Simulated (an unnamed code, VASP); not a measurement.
# SrInSn in two plane-wave programs

Wanted: the spread between two codes on one cell, functional and k mesh. The cell is generated by rule, not measured, and may not be a known phase. The cell is taken from a series of runs on this material, whose earlier steps may have relaxed, scaled, displaced or heated it; both programs get it as it stands.

Method: plane waves, with VASP 6.6.1 beside it; PBE with D3(BJ), in the unnamed code.

The structure was built from a prototype and need not be the compound's stable phase.

### 1. The structure

The structure is hexagonal, space group P-6m2 (No. 187). The conventional cell has a = 4.827 Å, b = 4.827 Å, c = 4.650 Å, α = 90.00°, β = 90.00°, γ = 120.00°. Sr has 6 Sn at 3.63 Å and 6 In at 3.63 Å nearest. Nearest to In lie 3 Sn at 2.79 Å and 6 Sr at 3.63 Å. Nearest to Sn lie 3 In at 2.79 Å and 6 Sr at 3.63 Å. Farther neighbours are not listed.

Structure file:

```cif
data_structure
_symmetry_space_group_name_H-M 'P-6m2'
_symmetry_Int_Tables_number 187
_cell_length_a 4.8275
_cell_length_b 4.8275
_cell_length_c 4.6502
_cell_angle_alpha 90.000
_cell_angle_beta 90.000
_cell_angle_gamma 120.000
_cell_volume 93.85
loop_
_atom_site_label
_atom_site_type_symbol
_atom_site_symmetry_multiplicity
_atom_site_Wyckoff_symbol
_atom_site_fract_x
_atom_site_fract_y
_atom_site_fract_z
_atom_site_occupancy
Sr1 Sr 1 a 0.00000 0.00000 0.00000 1
In1 In 1 f 0.66667 0.33333 0.50000 1
Sn1 Sn 1 d 0.33333 0.66667 0.50000 1
```

### 2. VASP: zone-centre phonons, PBE with D3(BJ)

Second derivatives magnify differences that forces hide, and they need a tight electronic threshold.

Lines of VASP's logs that name or quote its potential files are left out.

INCAR

```
SYSTEM = SrInSn
PREC = Accurate
ENCUT = 500
EDIFF = 1E-08
NELM = 120
ISMEAR = 1
SIGMA = 0.15
LREAL = .FALSE.
ALGO = Normal
GGA = PE
IVDW = 12
NBANDS = 24
LORBIT = 11
LWAVE = .FALSE.
LCHARG = .FALSE.
ISIF = 2
IBRION = 6
NFREE = 2
POTIM = 0.015
NSW = 1
LASPH = .TRUE.
GGA_COMPAT = .FALSE.
KPAR = 2
```

POSCAR

```
SrInSn
1.0
    4.8274933998      0.0000000000      0.0000000000
   -2.4137466999      4.1807319208      0.0000000000
    0.0000000000      0.0000000000      4.6501985837
Sr In Sn
1 1 1
Direct
    0.0000000000      0.0000000000      0.0000000000
    0.6666666667      0.3333333333      0.5000000000
    0.3333333333      0.6666666667      0.5000000000
```

KPOINTS

```
Automatic mesh
0
Gamma
10 10 8
0 0 0
```

PAW data sets: Sr_sv, In_d and Sn_d (PBE family, release 64).

Launch:

```sh
mpirun -np 2 vasp_std
```

Numbers of over 12 decimals in the logs are rounded to 6 here.

Output:

```text
[banner, memory and clock lines left out]
running    2 mpi-ranks, on    1 nodes
 distrk:  each k-point on    1 cores,    2 groups
 distr:  one band on    1 cores,    1 groups

 POSCAR found type information on POSCAR SrInSn
 POSCAR found :  3 types and       3 ions
 LDA part: xc-table for (Slater+PW92), standard interpolation
 POSCAR, INCAR and KPOINTS ok, starting setup
 FFT: planning ... GRIDC
 FFT: planning ... GRID_SOFT
 FFT: planning ... GRID
 WAVECAR not read
 entering main loop
       N       E                     dE             d eps       ncg     rms          rms(c)
DAV:   1     0.332918695107E+03    0.33292E+03   -0.18019E+04  3368   0.189E+03
DAV:   2     0.241268995912E+02   -0.30879E+03   -0.30312E+03  3448   0.465E+02
DAV:   3    -0.809072897092E+01   -0.32218E+02   -0.31966E+02  4256   0.154E+02
DAV:   4    -0.931089865741E+01   -0.12202E+01   -0.12185E+01  5256   0.313E+01
DAV:   5    -0.935700172230E+01   -0.46103E-01   -0.46089E-01  4896   0.454E+00    0.146E+01
DAV:   6    -0.926516730723E+01    0.91834E-01   -0.21154E-01  4400   0.580E+00    0.812E+00
DAV:   7    -0.924731492416E+01    0.17852E-01   -0.12778E-01  4616   0.401E+00    0.883E-01
DAV:   8    -0.924690123197E+01    0.41369E-03   -0.19462E-02  5440   0.129E+00    0.345E-01
DAV:   9    -0.924713516629E+01   -0.23393E-03   -0.10453E-03  4704   0.314E-01    0.105E-01
DAV:  10    -0.924717423482E+01   -0.39069E-04   -0.93949E-05  5648   0.792E-02    0.163E-02
DAV:  11    -0.924717572370E+01   -0.14889E-05   -0.55785E-06  5136   0.205E-02    0.685E-03
DAV:  12    -0.924717603796E+01   -0.31426E-06   -0.14067E-06  5464   0.868E-03    0.197E-03
DAV:  13    -0.924717627930E+01   -0.24134E-06   -0.22697E-07  4928   0.270E-03    0.127E-03
DAV:  14    -0.924717617583E+01    0.10347E-06   -0.12061E-08  3464   0.722E-04    0.314E-04
DAV:  15    -0.924717614602E+01    0.29811E-07   -0.25009E-09  3048   0.404E-04    0.143E-04
DAV:  16    -0.924717613231E+01    0.13712E-07   -0.70138E-10  3008   0.251E-04    0.268E-05
DAV:  17    -0.924717613113E+01    0.11732E-08   -0.28697E-10  2656   0.150E-04
   1 F= -.10200224E+02 E0= -.10199846E+02  d E =-.113492E-02
[... from here on, the cycles between the ionic steps are left out ...]
   2 F= -.10199973E+02 E0= -.10199594E+02  d E =-.113707E-02
   3 F= -.10199973E+02 E0= -.10199594E+02  d E =-.113706E-02
   5 F= -.10199911E+02 E0= -.10199534E+02  d E =-.113121E-02
   6 F= -.10199327E+02 E0= -.10198946E+02  d E =-.114265E-02
   7 F= -.10199327E+02 E0= -.10198946E+02  d E =-.114266E-02
   8 F= -.10200275E+02 E0= -.10199899E+02  d E =-.112688E-02
   9 F= -.10200275E+02 E0= -.10199899E+02  d E =-.112688E-02
  10 F= -.10199340E+02 E0= -.10198959E+02  d E =-.114319E-02
  11 F= -.10199340E+02 E0= -.10198959E+02  d E =-.114317E-02
  12 F= -.10200228E+02 E0= -.10199852E+02  d E =-.112909E-02
 Finite differences progress:
  Degree of freedom:   6/  6
  Displacement:        1/  2
  Total:              11/ 12
 bond charge predicted
       N       E                     dE             d eps       ncg     rms          rms(c)
DAV:   1    -0.923809629017E+01    0.90824E-02   -0.32415E+00  4944   0.650E+00    0.283E-01
DAV:   2    -0.924709574933E+01   -0.89995E-02   -0.90773E-02  6320   0.151E+00    0.107E-01
DAV:   3    -0.924717858462E+01   -0.82835E-04   -0.10893E-03  5936   0.190E-01    0.854E-02
DAV:   4    -0.924717776827E+01    0.81635E-06   -0.12930E-04  6336   0.852E-02    0.241E-02
DAV:   5    -0.924717858571E+01   -0.81744E-06   -0.70114E-06  5312   0.186E-02    0.713E-03
DAV:   6    -0.924717874028E+01   -0.15456E-06   -0.80807E-07  7384   0.622E-03    0.352E-03
DAV:   7    -0.924717872141E+01    0.18869E-07   -0.54159E-08  5640   0.165E-03    0.103E-03
DAV:   8    -0.924717870746E+01    0.13947E-07   -0.26772E-08  5664   0.133E-03    0.298E-04
DAV:   9    -0.924717871059E+01   -0.31287E-08   -0.26315E-09  3480   0.367E-04
  13 F= -.10200228E+02 E0= -.10199852E+02  d E =-.112910E-02
 Finite differences progress:
  Degree of freedom:   6/  6
  Displacement:        2/  2
  Total:              12/ 12
```

From OUTCAR (step 2):

```text
ion  position               nearest neighbor table
   1  0.000  0.000  0.000-   2 3.63   3 3.63   2 3.63   3 3.63   3 3.63   3 3.63   2 3.63   2 3.63
                             2 3.63   2 3.63   3 3.63   3 3.63
   2  0.667  0.333  0.500-   3 2.79   3 2.79   3 2.79   1 3.63   1 3.63   1 3.63   1 3.63   1 3.63
                             1 3.63
   3  0.333  0.667  0.500-   2 2.79   2 2.79   2 2.79   1 3.63   1 3.63   1 3.63   1 3.63   1 3.63
                             1 3.63

  LATTYP: Found a hexagonal cell.
 ALAT       =     4.8274933998
 C/A-ratio  =     0.9632739392

 Subroutine GETGRP returns: Found 12 space group operations
 (whereof 12 operations were pure point group operations)

The static configuration has the point symmetry D_3h.

 Found     70 irreducible k-points:

   k-points           NKPTS =     70   k-points in BZ     NKDIM =     70   number of bands    NBANDS=     24

   dimension x,y,z NGX =    36 NGY =   36 NGZ =   36
   dimension x,y,z NGXF=    72 NGYF=   72 NGZF=   72

   ENCUT  =  500.0 eV  36.75 Ry    6.06 a.u.   8.80  8.80  8.48*2*pi/ulx,y,z

   NELECT =      37.0000    total number of electrons

 k-points in reciprocal lattice and weights: Automatic mesh
   0.00000000  0.00000000  0.00000000       0.001
   0.10000000  0.00000000  0.00000000       0.007
   0.20000000  0.00000000  0.00000000       0.007
   0.30000000  0.00000000  0.00000000       0.007
   0.40000000  0.00000000  0.00000000       0.007
   0.50000000  0.00000000  0.00000000       0.004
   0.10000000  0.10000000  0.00000000       0.007
   0.20000000  0.10000000  0.00000000       0.015
   0.30000000  0.10000000  0.00000000       0.015
[...]
0.40000000  0.20000000  0.50000000       0.007
   0.30000000  0.30000000  0.50000000       0.007

 Edisp (eV)   -0.95305

 average (electrostatic) potential at core
       1 -36.4687       2 -96.1437       3-101.5508

 E-fermi :   5.4860

 k-point     1 :       0.0000    0.0000    0.0000
  band No.  band energies     occupation
    ...
     15      -3.9422      2.00000
     16       4.1819      2.00000
     17       4.1819      2.00000
     18       4.2874      2.00000
     19       4.5797      2.00000
     20       6.0837     -0.00000
     21       7.8148     -0.00000
     22       7.8148     -0.00000
     23       8.5022      0.00000
     24       9.0449      0.00000

 k-point     2 :       0.1000    0.0000    0.0000
  band No.  band energies     occupation
    ...
     15      -3.8547      2.00000
     16       2.9486      2.00000
     17       4.0751      2.00000
     18       4.5930      2.00000
     19       5.4404      1.48981
     20       6.1129     -0.00000
     21       7.3773     -0.00000
     22       7.9403     -0.00000
     23       9.0056      0.00000
     24       9.1036      0.00000

 k-point     3 :       0.2000    0.0000    0.0000
  band No.  band energies     occupation
    ...
     14      -9.3035      2.00000
     15      -3.5967      2.00000
     16       1.7226      2.00000
     17       3.8254      2.00000
     18       4.6481      2.00000
     19       5.5398      0.43404
     20       6.6279     -0.00000
     21       7.7548     -0.00000
     22       8.2636     -0.00000
     23       8.9087      0.00000
    ...

 Edisp (eV)   -0.95305

  Total      -0.00440    -0.00440     0.00560     0.00000     0.00000     0.00000
  in kB      -0.07511    -0.07511     0.09559     0.00000     0.00000     0.00000
  external pressure =       -0.02 kB  Pullay stress =        0.00 kB

  energy-cutoff  :      500.00
  volume of cell :       93.85
      direct lattice vectors                 reciprocal lattice vectors
     4.827493400  0.000000000  0.000000000     0.207146839  0.119596283  0.000000000
    -2.413746700  4.180731921  0.000000000     0.000000000  0.239192567  0.000000000
     0.000000000  0.000000000  4.650198584     0.000000000  0.000000000  0.215044580

 POSITION                                       TOTAL-FORCE (eV/Angst)
 -----------------------------------------------------------------------------------
      0.00000      0.00000      0.00000        -0.000000     -0.000000     -0.023817
      2.41375      1.39358      2.32510        -0.000000      0.000000      0.024162
     -0.00000      2.78715      2.31010         0.000000     -0.000000     -0.000345
 -----------------------------------------------------------------------------------
    total drift:                               -0.000000      0.000000     -0.000066

  FREE ENERGIE OF THE ION-ELECTRON SYSTEM (eV)
  ---------------------------------------------------
  free  energy   TOTEN  =       -10.2002282632 eV

  energy  without entropy=      -10.1990991663  energy(sigma->0) =      -10.19985190

 Eigenvectors and eigenvalues of the dynamical matrix
 ----------------------------------------------------

   1 f  =    5.557429 THz    34.918358 2PiTHz  185.375887 cm-1    22.983670 meV
             X         Y         Z           dx          dy          dz
      0.000000  0.000000  0.000000    -0.009327   -0.000000    0.000000
      2.413747  1.393577  2.325099     0.717228    0.000005    0.000000
     -0.000000  2.787155  2.325099    -0.696776   -0.000005    0.000000

   2 f  =    5.557429 THz    34.918358 2PiTHz  185.375887 cm-1    22.983670 meV
             X         Y         Z           dx          dy          dz
      0.000000  0.000000  0.000000     0.000000   -0.009327    0.000000
      2.413747  1.393577  2.325099    -0.000005    0.717228   -0.000000
     -0.000000  2.787155  2.325099     0.000005   -0.696776    0.000000

   3 f  =    3.270935 THz    20.551891 2PiTHz  109.106649 cm-1    13.527494 meV
             X         Y         Z           dx          dy          dz
      0.000000  0.000000  0.000000     0.000000    0.000000   -0.852355
      2.413747  1.393577  2.325099    -0.000000   -0.000000    0.329758
     -0.000000  2.787155  2.325099    -0.000000   -0.000000    0.405895

   4 f  =    2.923439 THz    18.368512 2PiTHz   97.515443 cm-1    12.090369 meV
             X         Y         Z           dx          dy          dz
      0.000000  0.000000  0.000000     0.853345   -0.000008    0.000000
      2.413747  1.393577  2.325099    -0.357527    0.000003    0.000000
     -0.000000  2.787155  2.325099    -0.379444    0.000004   -0.000000

   5 f  =    2.923439 THz    18.368512 2PiTHz   97.515443 cm-1    12.090369 meV
             X         Y         Z           dx          dy          dz
      0.000000  0.000000  0.000000     0.000008    0.853345    0.000000
      2.413747  1.393577  2.325099    -0.000003   -0.357527   -0.000000
     -0.000000  2.787155  2.325099    -0.000004   -0.379444   -0.000000

   6 f  =    0.007885 THz     0.049541 2PiTHz    0.263006 cm-1     0.032609 meV
             X         Y         Z           dx          dy          dz
      0.000000  0.000000  0.000000     0.000000   -0.000000    0.521441
      2.413747  1.393577  2.325099     0.000000   -0.000000    0.595066
     -0.000000  2.787155  2.325099     0.000000   -0.000000    0.611552

   7 f/i=    0.004180 THz     0.026267 2PiTHz    0.139445 cm-1     0.017289 meV
             X         Y         Z           dx          dy          dz
      0.000000  0.000000  0.000000    -0.364840   -0.372300   -0.000000
      2.413747  1.393577  2.325099    -0.418640   -0.427200   -0.000000
     -0.000000  2.787155  2.325099    -0.426044   -0.434755   -0.000000

   8 f/i=    0.004180 THz     0.026267 2PiTHz    0.139445 cm-1     0.017289 meV
             X         Y         Z           dx          dy          dz
      0.000000  0.000000  0.000000     0.372300   -0.364840   -0.000000
      2.413747  1.393577  2.325099     0.427200   -0.418640   -0.000000
     -0.000000  2.787155  2.325099     0.434755   -0.426044   -0.000000

   9 f/i=    1.980925 THz    12.446521 2PiTHz   66.076555 cm-1     8.192445 meV
             X         Y         Z           dx          dy          dz
      0.000000  0.000000  0.000000     0.000000   -0.000000    0.039870
      2.413747  1.393577  2.325099     0.000000   -0.000000   -0.732910
     -0.000000  2.787155  2.325099     0.000000   -0.000000    0.679157

 ELASTIC MODULI CONTR FROM IONIC RELAXATION (kBar)
 Direction    XX          YY          ZZ          XY          YZ          ZX
 --------------------------------------------------------------------------------
 XX        -173.1512    173.1512      0.0000     -0.0000      0.0000      0.0000
 YY         173.1512   -173.1512      0.0000      0.0000      0.0000      0.0000
 ZZ           0.0000      0.0000      0.0000      0.0000      0.0000      0.0000
 XY          -0.0000      0.0000      0.0000   -173.1512      0.0000      0.0000
 YZ           0.0000      0.0000      0.0000      0.0000      0.0000      0.0000
 ZX           0.0000      0.0000      0.0000      0.0000      0.0000      0.0000
 --------------------------------------------------------------------------------

 total charge
# of ion       s       p       d       tot
------------------------------------------
    1        2.009   5.759   0.211   7.979
    2        0.891   0.764   9.841  11.496
    3        1.153   1.257   9.956  12.365
--------------------------------------------------
tot          4.053   7.780  20.007  31.841

[... 3 further parts left out ...]
```

CONTCAR:

```
SrInSn
   1.00000000000000
     4.8274933997999998    0.0000000000000000    0.0000000000000000
    -2.4137466998999999    4.1807319207999996    0.0000000000000000
     0.0000000000000000    0.0000000000000000    4.6501985836999999
  Sr              In              Sn
     1     1     1
Direct
     0.0000000000000000    0.0000000000000000    0.0000000000000000
     0.6666666667000030    0.3333333332999970    0.5000000000000000
     0.3333333332999970    0.6666666667000029    0.4967743313043494
```

This run has no spin polarisation. Its electron count is odd, so without a moment it is a metal by construction. The last energy, forces, stress and levels in OUTCAR belong to the last displaced cell, not to the cell of POSCAR. Dispersion corrections of this kind ignore metallic screening and tend to overbind metals.

Levels, forces or a CONTCAR printed for this step are those of its last displaced cell, not of the structure at rest.

[end of part 1 of 2]

[Lines on the potential files, build, host, timing and source positions are cut from VASP's logs without a mark.]

[Logs are printed without paths, hosts, clocks, repeated set-up lines and the standing remarks that a program may print on its own settings, such as how far it seeks lower states.]

[Hosts, paths, dates, database ids (printed as entryN), source tags and the programs' standing remarks are cut or masked in the printed files.]

[VASP runs that did not converge can be left out without a line of their own.]
